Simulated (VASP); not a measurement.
# BaTiO₃: convergence, relaxation of the cell

BaTiO₃, Pm-3m (no. 221), 5 atoms in the cell. R2SCAN; PAW potentials Ba_sv, Ti_sv, O (PBE set). VASP 6.6.1. The cell is changed on purpose: volume scaled by 1.03.

Wanted: cell volume within 0.2 %; lattice lengths within 0.1 %; shortest distances from each atom, periodic images included within 0.005 Å.

What the run is for: cell; Accuracy asked: standard.

The series start from Plane-wave cutoff (eV): 600; k-point mesh: 5 × 5 × 5; Relaxation passes: 2; Ionic threshold (EDIFFG): -0.005; Electronic threshold (eV): 1e-6; Precision mode (PREC): Accurate; Relaxation algorithm: IBRION=2 POTIM=0.5. Each series keeps the choices made before it, and each single choice may use up half of a tolerance. Times cover all steps of a run.

## Plane-wave cutoff (eV)

| Plane-wave cutoff (eV) | Cell volume (Å³) | Lattice lengths, largest deviation against the largest value | Shortest distances from each atom, periodic images included, largest deviation (Å) | Time (s) |
|---|---|---|---|---|
| 400 | 62.92 | 0.81 % | 0.0230 | 187 |
| 460 | 64.15 | 0.17 % | 0.0047 | 178 |
| 520 | 64.42 | 0.031 % | 0.0009 | 174 |
| 600 | 64.36 | 0.06 % | 0.0017 | 263 |
| 700 | 64.36 | 0.058 % | 0.0016 | 277 |
| 840 (reference) | 64.48 | 0 % | 0.0000 | 349 |

Chosen: 840; the next looser run is off by more than half of the tolerance, so convergence isn't shown beyond this value.

## k-point mesh

| k-point mesh | Cell volume (Å³) | Lattice lengths, largest deviation against the largest value | Shortest distances from each atom, periodic images included, largest deviation (Å) | Time (s) |
|---|---|---|---|---|
| 3 × 3 × 3 | 64.55 | 0.042 % | 0.0012 | 154 |
| 4 × 4 × 4 | 64.49 | 0.0092 % | 0.0003 | 196 |
| 5 × 5 × 5 | 64.48 | 0.0027 % | 0.0001 | 349 |
| 6 × 6 × 6 | 64.47 | 0.001 % | 0.0000 | 341 |
| 7 × 7 × 7 (reference) | 64.47 | 0 % | 0.0000 | 336 |

Chosen: 4 × 4 × 4, the loosest value from which every tighter one stays within half of the tolerance.

## Relaxation passes

| Relaxation passes | Cell volume (Å³) | Lattice lengths, largest deviation against the largest value | Shortest distances from each atom, periodic images included, largest deviation (Å) | Time (s) |
|---|---|---|---|---|
| 1 | 64.49 | 0 % | 0.0000 | 152 |
| 2 | 64.49 | 0 % | 0.0000 | 196 |
| 3 (reference) | 64.49 | 0 % | 0.0000 | 228 |

Chosen: 1.

## Ionic threshold (EDIFFG)

| Ionic threshold (EDIFFG) | Cell volume (Å³) | Lattice lengths, largest deviation against the largest value | Shortest distances from each atom, periodic images included, largest deviation (Å) | Time (s) |
|---|---|---|---|---|
| -0.05 | 64.49 | 0 % | 0.0000 | 143 |
| -0.02 | 64.49 | 0 % | 0.0000 | 139 |
| -0.01 | 64.49 | 0 % | 0.0000 | 157 |
| -0.005 | 64.49 | 0 % | 0.0000 | 152 |
| -0.002 (reference) | 64.49 | 0 % | 0.0000 | 140 |

Chosen: -0.05.

## Electronic threshold (eV)

| Electronic threshold (eV) | Cell volume (Å³) | Lattice lengths, largest deviation against the largest value | Shortest distances from each atom, periodic images included, largest deviation (Å) | Time (s) |
|---|---|---|---|---|
| 0.0001 | 64.51 | 0.012 % | 0.0003 | 111 |
| 1e-5 | 64.49 | 0.0025 % | 0.0001 | 120 |
| 1e-6 | 64.49 | 0.0017 % | 0.0001 | 143 |
| 1e-7 (reference) | 64.49 | 0 % | 0.0000 | 158 |

Chosen: 0.0001.

## Precision mode (PREC)

| Precision mode (PREC) | Cell volume (Å³) | Lattice lengths, largest deviation against the largest value | Shortest distances from each atom, periodic images included, largest deviation (Å) | Time (s) |
|---|---|---|---|---|
| Normal | 64.5 | 0.003 % | 0.0001 | 60 |
| Accurate (reference) | 64.51 | 0 % | 0.0000 | 111 |

Chosen: Normal.

## Relaxation algorithm

| Relaxation algorithm | Cell volume (Å³) | Lattice lengths, largest deviation against the largest value | Shortest distances from each atom, periodic images included, largest deviation (Å) | Time (s) |
|---|---|---|---|---|
| IBRION=2 POTIM=0.5 | 64.5 | 0 % | 0.0000 | 60 |
| IBRION=2 POTIM=0.2 | 64.49 | 0.0045 % | 0.0001 | 55 |
| IBRION=1 POTIM=0.5 | 64.49 | 0.0087 % | 0.0003 | 60 |
| IBRION=1 POTIM=0.2 | 64.5 | 0.0035 % | 0.0001 | 54 |

Chosen: IBRION=2 POTIM=0.5; no other choice that stays within half of the tolerance saves 30 % of the time.

## All choices together

| Input | Cell volume (Å³) | Lattice lengths, largest deviation against the largest value | Shortest distances from each atom, periodic images included, largest deviation (Å) | Time (s) |
|---|---|---|---|---|
| the program's defaults (naive) | 62.93 | 0.8 % | 0.0226 | 44 |
| chosen settings | 64.5 | 0.023 % | 0.0007 | 60 |
| reference settings throughout | 64.46 | 0 % | 0.0000 | 520 |

The chosen settings stay within the tolerance of the reference run, but the reference itself isn't shown to be converged in: Plane-wave cutoff (eV).

Values of the reference run: Lattice lengths: 4.01, 4.01, 4.01 Å.

## The input

INCAR.step1:
```
SYSTEM = BaTiO3
METAGGA  = R2SCAN         ! meta-GGA
ISMEAR   = 0              ! smearing method
SIGMA    = 0.03           ! smearing width, eV
LWAVE    = .FALSE.        ! write WAVECAR
LCHARG   = .FALSE.        ! write CHGCAR
NSW      = 80             ! ionic steps
PREC     = Normal         ! precision mode
LASPH    = .TRUE.         ! aspherical terms in the spheres
LREAL    = .FALSE.        ! projectors in reciprocal space
ALGO     = Normal         ! electronic algorithm
EDIFF    = 1E-4           ! SCF threshold, eV
NELM     = 120            ! most SCF steps
GGA_COMPAT= .FALSE.      
IBRION   = 2              ! ionic algorithm
ISIF     = 3              ! what is computed and relaxed
EDIFFG   = -0.05          ! ionic threshold
NELMIN   = 4            
ENCUT    = 840            ! plane-wave cutoff, eV
EFERMI   = MIDGAP       
LMIXTAU  = .TRUE.       
KPAR     = 4            
POTIM    = 0.5            ! step
```

INCAR.step2, as INCAR.step1 but for:
```
- NSW = 80
- IBRION = 2
- ISIF = 3
- EDIFFG = -0.05
- NELMIN = 4
- POTIM = 0.5
+ ISIF = 2
```

KPOINTS:
```
Automatic mesh
0
Gamma
  4 4 4
  0 0 0
```

POSCAR.step1:
```
BaTiO3
1.0
    4.0456659460      0.0000000000      0.0000000000
    0.0000000000      4.0456659460      0.0000000000
    0.0000000000      0.0000000000      4.0456659460
Ba Ti O
1 1 3
Direct
    0.5000000000      0.5000000000      0.5000000000
    0.0000000000      0.0000000000      0.0000000000
    0.0000000000      0.0000000000      0.5000000000
    0.0000000000      0.5000000000      0.0000000000
    0.5000000000      0.0000000000      0.0000000000
```

Commands (each step's output is kept before the next begins):
```
cat potpaw_PBE.64/Ba_sv/POTCAR potpaw_PBE.64/Ti_sv/POTCAR potpaw_PBE.64/O/POTCAR > POTCAR
cp INCAR.step1 INCAR
cp POSCAR.step1 POSCAR
mpirun -np 8 vasp_std > vasp.out
cp CONTCAR POSCAR
cp INCAR.step2 INCAR
mpirun -np 8 vasp_std > vasp.out
```

The chosen input took VASP 6.6.1 60 s on 8 cores (AMD EPYC 7R43 (Zen 3)), a shared host.

## An input that fails: cell relaxed at a low cutoff

It runs to its end, but against the unchanged starting input it is off by 16 % in the cell volume, 5.8 % in the lattice lengths, 0.1641 Å in the shortest distances from each atom, periodic images included.

Changes against the starting input:
```
(all steps)
- PREC = Accurate
- NELM = 120
- ENCUT = 600
+ PREC = Low
+ NELM = 99
+ ENCUT = 280
```
